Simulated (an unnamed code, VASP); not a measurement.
**KScTe2 (CuAu-ordered zincblende type (invented)) in two plane-wave programs**

One calculation is typed for both programs; each brings its own data sets. How far apart do they land? The cell is generated by rule, not measured, and may not be a known phase. The cell is taken from a series of runs on this material, whose earlier steps may have relaxed, scaled, displaced or heated it; both programs get it as it stands.

Calculated with the unnamed code; plane waves, with VASP 6.6.1 beside it; LDA.

## (1) The starting structure

The structure is tetragonal, space group P-4m2 (No. 115). The conventional cell has a = 4.523 Å, b = 4.523 Å, c = 7.972 Å, α = 90.00°, β = 90.00°, γ = 90.00°. Nearest to K lie 4 Te at 3.33 Å. Nearest to Sc lie 4 Te at 2.74 Å. Nearest to Te lie 2 Sc at 2.74 Å and 2 K at 3.33 Å. Farther neighbours and most contacts between anions are not listed.

## (2) VASP: relaxation of cell and atoms, LDA

The relaxed volume is the usual yardstick between codes: in a stiff, nearly cubic crystal its relative difference is about their pressure difference at one cell divided by the bulk modulus.

Lines of VASP's logs that name or quote its potential files are left out.

Input file INCAR:

```
SYSTEM = KScTe2
PREC = Accurate
ENCUT = 500
EDIFF = 1E-07
NELM = 120
ISMEAR = 0
SIGMA = 0.01
LREAL = .FALSE.
ALGO = Normal
GGA = PW92
NBANDS = 22
LASPH = .TRUE.
LORBIT = 11
LWAVE = .FALSE.
LCHARG = .FALSE.
ISIF = 3
IBRION = 2
NSW = 80
EDIFFG = -0.005
GGA_COMPAT = .FALSE.
NELMIN = 4
EFERMI = MIDGAP
KPAR = 2
```

Input file POSCAR:

```
KScTe2
1.0
    4.5234740000      0.0000000000      0.0000000000
    0.0000000000      4.5234740000      0.0000000000
    0.0000000000      0.0000000000      7.9720050000
K Sc Te
1 1 2
Direct
    0.0000000000      0.0000000000      0.0000000000
    0.5000000000      0.5000000000      0.5000000000
    0.0000000000      0.5000000000      0.3057949663
    0.5000000000      0.0000000000      0.6942050337
```

Input file KPOINTS:

```
Automatic mesh
0
Gamma
6 6 4
0 0 0
```

The projector-augmented-wave data sets are K_sv, Sc_sv and Te (LDA family, release 64).

On the command line:

```
$ mpirun -np 2 vasp_std
```

Numbers of over 12 decimals in the logs are rounded to 6 here.

The log of the run:

```text
[banner, memory and clock lines left out]
running    2 mpi-ranks, on    1 nodes
 distrk:  each k-point on    1 cores,    2 groups
 distr:  one band on    1 cores,    1 groups

 POSCAR found type information on POSCAR K ScTe
 POSCAR found :  3 types and       4 ions
|                                                                             |
|               ----> ADVICE to this user running VASP <----                  |
|                                                                             |
|     You enforced a specific xc type in the INCAR file but a different       |
|     [... a line on the potential file left out ...]
|     I HOPE YOU KNOW WHAT YOU ARE DOING!                                     |
|                                                                             |

 LDA part: xc-table for (Slater(with rela. corr.)+PW92), standard interpolation
 POSCAR, INCAR and KPOINTS ok, starting setup
 FFT: planning ... GRIDC
 FFT: planning ... GRID_SOFT
 FFT: planning ... GRID
 WAVECAR not read
 entering main loop
       N       E                     dE             d eps       ncg     rms          rms(c)
DAV:   1     0.321412514767E+03    0.32141E+03   -0.12827E+04  1352   0.122E+03
DAV:   2     0.112344115811E+02   -0.31018E+03   -0.30001E+03  1510   0.379E+02
DAV:   3    -0.199485539466E+02   -0.31183E+02   -0.29433E+02  2112   0.116E+02
DAV:   4    -0.214484780423E+02   -0.14999E+01   -0.14920E+01  2240   0.233E+01
DAV:   5    -0.215239423977E+02   -0.75464E-01   -0.75415E-01  1886   0.522E+00    0.877E+00
DAV:   6    -0.194783115537E+02    0.20456E+01   -0.58236E+00  1992   0.226E+01    0.449E+00
DAV:   7    -0.194098227369E+02    0.68489E-01   -0.48918E-01  2090   0.604E+00    0.290E+00
DAV:   8    -0.193660755028E+02    0.43747E-01   -0.18750E-01  1914   0.359E+00    0.830E-01
DAV:   9    -0.193650874077E+02    0.98810E-03   -0.53567E-02  2010   0.303E+00    0.545E-01
DAV:  10    -0.193615229985E+02    0.35644E-02   -0.11041E-02  2034   0.139E+00    0.153E-01
DAV:  11    -0.193618233525E+02   -0.30035E-03   -0.95098E-04  2148   0.175E-01    0.801E-02
DAV:  12    -0.193618963105E+02   -0.72958E-04   -0.47551E-04  1868   0.221E-01    0.330E-02
DAV:  13    -0.193619011013E+02   -0.47908E-05   -0.11082E-04  1950   0.133E-01    0.252E-02
DAV:  14    -0.193618930881E+02    0.80131E-05   -0.31839E-05  1990   0.753E-02    0.702E-03
DAV:  15    -0.193618932044E+02   -0.11629E-06   -0.31659E-06  2322   0.135E-02    0.248E-03
DAV:  16    -0.193618932223E+02   -0.17915E-07   -0.10928E-07  1264   0.304E-03
   1 F= -.19361893E+02 E0= -.19361893E+02  d E =-.193619E+02
[...]
2 F= -.19362032E+02 E0= -.19362032E+02  d E =-.138834E-03
[...]
3 F= -.19362036E+02 E0= -.19362036E+02  d E =-.142471E-03
 curvature:  -0.43 expect dE=-0.320E-05 dE for cont linesearch -0.581E-06
 ZBRENT: interpolating
 opt :   0.8022  next Energy=   -19.362036 (dE=-0.143E-03)
 bond charge predicted
       N       E                     dE             d eps       ncg     rms          rms(c)
DAV:   1    -0.193620417997E+02   -0.61398E-05   -0.16044E-04  1998   0.151E-01    0.174E-02
DAV:   2    -0.193620363206E+02    0.54791E-05   -0.14358E-05  1834   0.565E-02    0.560E-03
DAV:   3    -0.193620352109E+02    0.11098E-05   -0.24983E-06  2102   0.158E-02    0.402E-03
DAV:   4    -0.193620349853E+02    0.22555E-06   -0.86765E-07  2340   0.891E-03    0.300E-03
DAV:   5    -0.193620349898E+02   -0.44970E-08   -0.29507E-08   768   0.170E-03
   4 F= -.19362035E+02 E0= -.19362035E+02  d E =-.141767E-03
 curvature:  -0.40 expect dE=-0.232E-05 dE for cont linesearch -0.186E-06
 trial: gam=-0.01988 g(F)=  0.193E-05 g(S)=  0.387E-05 ort = 0.124E-04 (trialstep = 0.960E+00)
 search vector abs. value=  0.543E-05
 reached required accuracy - stopping structural energy minimisation
```

From OUTCAR (step 2):

```text
ion  position               nearest neighbor table
   1  0.000  0.000  0.000-   3 3.33   4 3.33   3 3.33   4 3.33
   2  0.500  0.500  0.500-   3 2.74   4 2.74   4 2.74   3 2.74
   3  0.000  0.500  0.306-   2 2.74   2 2.74   1 3.33   1 3.33
   4  0.500  0.000  0.694-   2 2.74   2 2.74   1 3.33   1 3.33

  LATTYP: Found a simple tetragonal cell.
 ALAT       =     4.5234740000
 C/A-ratio  =     1.7623633959

 Subroutine GETGRP returns: Found  8 space group operations
 (whereof  8 operations were pure point group operations)

The static configuration has the point symmetry D_2d.

 Found     30 irreducible k-points:

   k-points           NKPTS =     30   k-points in BZ     NKDIM =     30   number of bands    NBANDS=     22

   dimension x,y,z NGX =    36 NGY =   36 NGZ =   60
   dimension x,y,z NGXF=    72 NGYF=   72 NGZF=  120

   ENCUT  =  500.0 eV  36.75 Ry    6.06 a.u.   8.25  8.25 14.53*2*pi/ulx,y,z

   NELECT =      32.0000    total number of electrons

 k-points in reciprocal lattice and weights: Automatic mesh
   0.00000000  0.00000000  0.00000000       0.007
   0.16666667  0.00000000  0.00000000       0.028
   0.33333333  0.00000000  0.00000000       0.028
   0.50000000  0.00000000  0.00000000       0.014
   0.16666667  0.16666667  0.00000000       0.028
   0.33333333  0.16666667  0.00000000       0.056
   0.50000000  0.16666667  0.00000000       0.028
   0.33333333  0.33333333  0.00000000       0.028
   0.50000000  0.33333333  0.00000000       0.028
[...]
0.50000000  0.33333333  0.50000000       0.028
   0.50000000  0.50000000  0.50000000       0.007

 average (electrostatic) potential at core
       1 -35.2239       2 -49.4920       3 -92.3518       4 -92.3518

 E-fermi :   1.9040

 k-point     1 :       0.0000    0.0000    0.0000
  band No.  band energies     occupation
    ...
     12      -0.0797      2.00000
     13      -0.0797      2.00000
     14      -0.0768      2.00000
     15       1.0298      2.00000
     16       1.0298      2.00000
     17       3.1689      0.00000
     18       3.3610      0.00000
     19       3.6950      0.00000
     20       3.8748      0.00000
     21       4.9565      0.00000
    ...

 k-point     2 :       0.1667    0.0000    0.0000
  band No.  band energies     occupation
    ...
     12      -0.4272      2.00000
     13      -0.0474      2.00000
     14      -0.0414      2.00000
     15       0.6096      2.00000
     16       1.0234      2.00000
     17       3.2097      0.00000
     18       3.4360      0.00000
     19       3.7256      0.00000
     20       4.1274      0.00000
     21       4.8437      0.00000
    ...

 k-point     3 :       0.3333    0.0000    0.0000
  band No.  band energies     occupation
    ...
     12      -0.5657      2.00000
     13      -0.3114      2.00000
     14       0.0193      2.00000
     15       0.2508      2.00000
     16       1.0081      2.00000
     17       3.2155      0.00000
     18       3.6509      0.00000
     19       3.7251      0.00000
     20       4.2548      0.00000
     21       4.6470      0.00000
    ...

  Total       -0.0036303     -0.0036303      0.0171549      0.0000000      0.0000000      0.0000000
  in kB       -0.0355601     -0.0355601      0.1680387      0.0000000      0.0000000      0.0000000
  external PRESSURE =       0.0323062 kB  Pullay stress =       0.0000000 kB

  energy-cutoff  :      500.00
  volume of cell :      163.56
      direct lattice vectors                 reciprocal lattice vectors
     4.527098482  0.000000000 -0.000000000     0.220892036  0.000000000  0.000000000
     0.000000000  4.527098482  0.000000000     0.000000000  0.220892036  0.000000000
     0.000000000  0.000000000  7.980856264     0.000000000  0.000000000  0.125299838

 POSITION                                       TOTAL-FORCE (eV/Angst)
 -----------------------------------------------------------------------------------
      0.00000      0.00000      0.00000        -0.000000     -0.000000      0.000000
      2.26355      2.26355      3.99043         0.000000     -0.000000      0.000000
      0.00000      2.26355      2.44014        -0.000000      0.000000      0.004471
      2.26355      0.00000      5.54072        -0.000000      0.000000     -0.004471
 -----------------------------------------------------------------------------------
    total drift:                                0.000000      0.000000      0.000000

  FREE ENERGIE OF THE ION-ELECTRON SYSTEM (eV)
  ---------------------------------------------------
  free  energy   TOTEN  =       -19.3620349898 eV

  energy  without entropy=      -19.3620349898  energy(sigma->0) =      -19.36203499

 reached required accuracy - stopping structural energy minimisation

 total charge
# of ion       s       p       d       tot
------------------------------------------
    1        1.964   5.562   0.034   7.560
    2        2.222   6.128   1.058   9.408
    3        1.354   2.153   0.007   3.514
    4        1.354   2.153   0.007   3.514
--------------------------------------------------
tot          6.893  15.997   1.106  23.996

[... 3 further parts left out ...]
```

The run keeps the 8 symmetry operations of its start, so it cannot find a distortion of lower symmetry.

## (3) the unnamed code: relaxation of cell and atoms, LDA

The unnamed code runs on its default PAW (the set named soft_2) files.

The same cell, functional (in two slightly different forms) and mesh now go to the unnamed code, which takes its cutoff from its data sets.

Input file input.yaml:

```yaml
crystal:
  lattice:
    - [4.5234738836, 0.0, 0.0]
    - [0.0, 4.5234738836, 0.0]
    - [0.0, 0.0, 7.9720052856]
  atoms:
    - { symbol: K, position: [0.0, 0.0, 0.0] }
    - { symbol: Sc, position: [0.5, 0.5, 0.5] }
    - { symbol: Te, position: [0.0, 0.5, 0.3057949497] }
    - { symbol: Te, position: [0.5, 0.0, 0.6942050503] }
kpoints:
  mp_grid: { grid: [6, 6, 4] }
hamiltonian:
  xc: lda
scf:
  occupations: { method: fixed }
output:
  forces: true
  stress: true
  eigenvalues: true
  write_density: true
  write_potential: true
  elf: true
  volumetric_format: npy
relax:
  adjacent_minimum: "off"
  f_tol: 0.001
  max_steps: 60
  cell: { stress_tol: 0.01 }
```

On the command line:

```
$ dft run input.yaml --threads 2 --pin off --max-ram 5120MiB --backend cpu --events-out ev --progress --plain --runs-dir out
```

The log of the run:

```text
Engine: dft, aarch64-unknown-linux-gnu
Pseudopotentials: kind: paw
Pseudopotential: K, paw, valence charge 9, recommended cutoff 420 eV (normal), K.paw
Pseudopotential: Sc, paw, valence charge 11, recommended cutoff 420 eV (normal), Sc.paw
Pseudopotential: Te, paw, valence charge 16, recommended cutoff 420 eV (normal), Te.paw
Functional definition: SPW92
  exchange = slater_x
  correlation = pw_c
Crystal: 4 atoms, lattice volume = 163.122 Å³
Basis set: ecut = 420 eV, 3195 PW (Γ)
Bands: 32, of which v1, the nominal top of the filled ones, is band 26 counted from 1 (25 counted from 0)
Symmetry: 8 space group operations
Space group: P-4m2 (ITA 115), of the structure as read, at distance tolerance 5.5e-5 Å
k-points: 30 of 144 (time reversal used)
Non-local potential: K, projectors of the file, l = 0: 3, l = 1: 2, l = 2: 2
Non-local potential: Sc, projectors of the file, l = 0: 3, l = 1: 2, l = 2: 3, l = 3: 1
Non-local potential: Te, projectors of the file, l = 0: 2, l = 1: 2, l = 2: 2, l = 3: 2
PAW form: soft (Blöchl's): semilocal exchange-correlation on the pseudo side does not see the compensation charge
PAW frozen core: K, regenerated for the run's functional, and the local potential with it (the file was generated under x = pbe(κ = 0.804, μ = 0.219515), c = pbe(β = 0.066725))
PAW frozen core: Sc, regenerated for the run's functional, and the local potential with it (the file was generated under x = pbe(κ = 0.804, μ = 0.219515), c = pbe(β = 0.066725))
PAW frozen core: Te, regenerated for the run's functional, and the local potential with it (the file was generated under x = pbe(κ = 0.804, μ = 0.219515), c = pbe(β = 0.066725))
PAW one-centre angular grid: K, 110 points (default); XC on 64 Gauss nodes
PAW one-centre angular grid: Sc, 590 points (default); XC on 64 Gauss nodes
PAW one-centre angular grid: Te, 590 points (default); XC on 64 Gauss nodes
Initial density: superposition of atomic densities (neutral atoms: chi_scale 0, normalization atom), corrected by the library's trained network
Initial wavefunctions: pseudopotential atomic-orbital guess
Functional: x = slater, c = lda
SCF iter   1: F=—  HF=-17243.574616 eV  |F-HF|=—  |Δ(HF+E_count)|=         —  Δρ=4.36e-3  dr2=2.02e-2  ethr=1.77e-3  ⟨swp⟩=5.0  Hψ=3706  notcnv=0  defer=96
preconditioner: auto → Resta (q_TF=auto, 2.255 Å⁻¹)  ε∞=3.4  [insulator: Δε(μ)=1.726 eV  Ē_g=8.887 eV  n_scr=36 (ndim 8)  ℏωp=13.6 eV  f_vac=0.183  ε∞_Penn≈3.4]
SCF iter   2: F=—  HF=-17243.569618 eV  |F-HF|=—  |Δ(HF+E_count)|=   5.00e-3  Δρ=2.35e-3  dr2=5.86e-3  ethr=3.89e-5  ⟨swp⟩=2.5  Hψ=1619  notcnv=0  defer=119
SCF iter   3: F=—  HF=-17243.569561 eV  |F-HF|=—  |Δ(HF+E_count)|=   5.70e-5  Δρ=1.02e-3  dr2=3.90e-3  ethr=1.13e-5  ⟨swp⟩=3.0  Hψ=1464  notcnv=0  defer=120
SCF iter   4: F=—  HF=-17243.569042 eV  |F-HF|=—  |Δ(HF+E_count)|=   5.19e-4  Δρ=2.39e-4  dr2=2.00e-4  ethr=7.51e-6  ⟨swp⟩=2.5  Hψ=1185  notcnv=0  defer=120
SCF iter   5: F=—  HF=-17243.569076 eV  |F-HF|=—  |Δ(HF+E_count)|=   3.47e-5  Δρ=6.33e-5  dr2=1.37e-5  ethr=3.85e-7  ⟨swp⟩=2.9  Hψ=1759  notcnv=0  defer=106
SCF iter   6: F=—  HF=-17243.569078 eV  |F-HF|=—  |Δ(HF+E_count)|=   1.33e-6  Δρ=3.18e-5  dr2=2.15e-6  ethr=2.64e-8  ⟨swp⟩=2.0  Hψ=1697  notcnv=0  defer=49
SCF iter   7: F=—  HF=-17243.569078 eV  |F-HF|=—  |Δ(HF+E_count)|=   1.87e-7  Δρ=7.15e-6  dr2=1.20e-7  ethr=4.14e-9  ⟨swp⟩=2.0  Hψ=1672  notcnv=0  defer=49
SCF iter   8: F=-17243.569078 eV  HF=-17243.569078 eV  |F-HF|=3.02e-9  |Δ(HF+E_count)|=   1.20e-7  Δρ=2.51e-6  dr2=9.26e-9  ethr=1.92e-10  ⟨swp⟩=16.1  Hψ=7574  notcnv=0
SCF 1 converged in 8 iterations: F = -17243.569078 eV  dr2 = 9.26e-9
  greatest PAW one-centre occupation: 0.999 electrons in one spin orbital (limit 2), on the Te atom at site 3 (counted from 0), in its partial waves of l = 2
relax step   1: F+E_penalty+E_count = -17243.56907801 eV  Δ(F+E_penalty+E_count) = +0.000e0 eV  max|allowed force component| = 1.910e-3 eV/Å  Δτ_max = 0.0000 Å  P = -0.008 GPa  Ω = 163.122 Å³  (8 SCF iters, dr2 threshold 1.00e-7 eV, accepted)
[...]
relax step   2: F+E_penalty+E_count = -17243.56908720 eV  Δ(F+E_penalty+E_count) = -9.188e-6 eV  max|allowed force component| = 1.603e-3 eV/Å  Δτ_max = 0.0002 Å  P = +0.003 GPa  Ω = 163.068 Å³  energy of the carried Pulay correction = +5.131e-6 eV  (5 SCF iters, dr2 threshold 4.02e-10 eV, accepted)
[...]
relax step   3: F+E_penalty+E_count = -17243.56909147 eV  Δ(F+E_penalty+E_count) = -4.273e-6 eV  max|allowed force component| = 6.628e-4 eV/Å  Δτ_max = 0.0003 Å  P = +0.003 GPa  Ω = 163.050 Å³  energy of the carried Pulay correction = +6.749e-6 eV  (6 SCF iters, dr2 threshold 1.61e-10 eV, accepted)
[...]
relax step   4: F+E_penalty+E_count = -17243.56908414 eV  Δ(F+E_penalty+E_count) = +7.331e-6 eV  max|allowed force component| = 6.627e-4 eV/Å  Δτ_max = 0.0000 Å  P = +0.003 GPa  Ω = 163.050 Å³  stress off target by 5.74e-3 GPa  SCF on the basis re-selected at this cell (its energy is not comparable with the rows above)  (6 SCF iters)
basis re-selected at this cell: Δ(F+E_penalty+E_count) = +7.331e-6 eV, ΔP = -0.000 GPa vs the last step (what re-selecting the basis moved, of the pressure what is left beyond the Pulay correction that the steps carried, after the strain that the cell walked since its last selection, with what the two solves' SCF thresholds leave and, on support functions, any second-order correction that the steps lacked; it is no m [...]
SCF converged after 6 iterations
Free energy (F): -17243.569084 eV
Harris-Foulkes:  -17243.569084 eV  (|F-HF|=7.28e-12)
Internal energy: -17243.569084 eV  (E = F + TS)
E sigma→0 (E₀):  -17243.569084 eV
Fermi energy:    3.820077 eV
--- Per-component energies (eV) ---
  E_band       = -951.476737
  E_kinetic    = 879.580373
  E_local      = -5424.923316  (includes V_loc(G=0)·N_el)
  E_nonlocal   = -506.882339
  E_hartree    = 2758.902770
  E_xc         = -484.192039
  E_vxc        = -502.371424  (∫ρ·V_xc dr)
  E_paw        = -10673.856278  (= ΣΔE_a)
  E_vpaw       = -914.685126  (= ΣTr[D̂ρ^β])
  E_aug_tail   = -0.000411  (compensation charges beyond the density's cutoff)
  E_ewald      = -3794.117590
  E_core_change = 1.919745  (= ΣΔE_core)
  E_smearing   = -0.000000  (= −TS)
  E_closure    = 0.000000  (closes the sum)
  Σ components = -17243.569084   (vs F -17243.569084, Δ=0.00e0)
--- Forces (eV/Å), atoms counted from 1 ---
  atom   1  K      0.00000000    -0.00000000     0.00000000
  atom   2  Sc     0.00000000     0.00000000    -0.00000000
  atom   3  Te     0.00000000     0.00000000    -0.00066273
  atom   4  Te     0.00000000     0.00000000     0.00066273
  max |Σ_I F_I| component: 2.40e-16 eV/Å
--- Stress (GPa, compression-positive) ---
        0.001136       0.000000       0.000000
        0.000000       0.001136       0.000000
        0.000000       0.000000       0.005740
  P = ⅓ Tr σ = 0.0027 GPa (0.027 kbar)
--- Band table (eV; the first three rows and the last of 30) ---
  k-point 0: bands = [... 22 lower, 2.7070, 2.7102, 3.8201, 3.8201, 5.9711, 6.1651, 6.4766, 6.6722, ... 2 higher]
  k-point 1: bands = [... 22 lower, 2.7087, 2.7087, 3.8127, 3.8127, 5.9550, 6.1653, 6.3306, 7.2759, ... 2 higher]
  k-point 2: bands = [... 22 lower, 2.7105, 2.7105, 3.8054, 3.8054, 5.9251, 6.1656, 6.3615, 7.8601, ... 2 higher]
  k-point 29: bands = [... 22 lower, 2.3212, 3.0666, 3.0666, 3.1349, 5.5878, 5.5878, 6.1836, 6.2929, ... 2 higher]
--- Relaxed structure (3 steps of the walk, 3 accepted, 1 SCFs on fresh bases) ---
  F+E_penalty+E_count = -17243.56908414 eV   max|allowed force component| = 6.627e-4 eV/Å   (the final SCF, on the basis selected at the relaxed cell)
  cell:  # Å, volume = 163.0505 Å³
    - [4.521510, 0.0, 0]
    - [0.0, 4.521510, 0.0]
    - [0, 0.0, 7.975446]
  atoms:
    - { symbol: K, position: [0, 0.0, 0] }
    - { symbol: Sc, position: [0.5, 0.5, 0.500000] }
    - { symbol: Te, position: [0, 0.5, 0.305783] }
    - { symbol: Te, position: [0.5, 0.0, 0.694217] }
```

Run time: 26 s. Hardware: 2 threads of Arm Neoverse V2, shared host; peak memory 0.45 GiB.

Reading the cycles: dr2 is the Hartree energy of the density residual (eV), the measure of convergence; HF is the Harris–Foulkes estimate of the energy, which meets the free energy F at convergence.

## (4) Comparison

Known differences besides the potentials themselves: fixed occupations in the unnamed code, narrow Gaussian smearing in VASP; the data sets hold 52 valence electrons in the unnamed code (on its default PAW (the set named soft_2) files) and 32 in VASP; the cutoff is 420 eV in the unnamed code and 500 eV in VASP; VASP's log shows a relativistic correction to its local exchange, the unnamed code's none; the unnamed code adds a Pulay correction to the stress that steers its cell, VASP none. Total energies have different zeros and are not compared.

The two programs side by side:

| quantity | unnamed code | VASP | difference |
| --- | --- | --- | --- |
| volume (Å³) | 163.05 | 163.56 | -0.31 % |
| edge a after relaxation, in the typed setting (Å) | 4.521 | 4.527 | -0.12 % |
| edge c after relaxation, in the typed setting (Å) | 7.975 | 7.981 | -0.07 % |

## (5) What came out

```yaml
difference_in_volume_relaxation_of_cell_and_atoms_lda: -0.31 %
```

**Reading.** The difference in volume is -0.31 % (relaxation of cell and atoms, LDA), within the 1.2 % picked in this series as the mark of a large difference, as far as the stopping tolerances let one tell. The data sets hold unlike numbers of valence electrons (52 in the unnamed code and 32 in VASP), so part of the differences may come from the potentials. How closely two codes agree says nothing of how well the functional describes the real material.

[Lines on the potential files, build, host, timing and source positions are cut from VASP's logs without a mark.]

[Logs are printed without paths, hosts, clocks, repeated set-up lines and the standing remarks that a program may print on its own settings, such as how far it seeks lower states.]

[Hosts, paths, dates, database ids (printed as entryN), source tags and the programs' standing remarks are cut or masked in the printed files.]

[VASP runs that did not converge can be left out without a line of their own.]
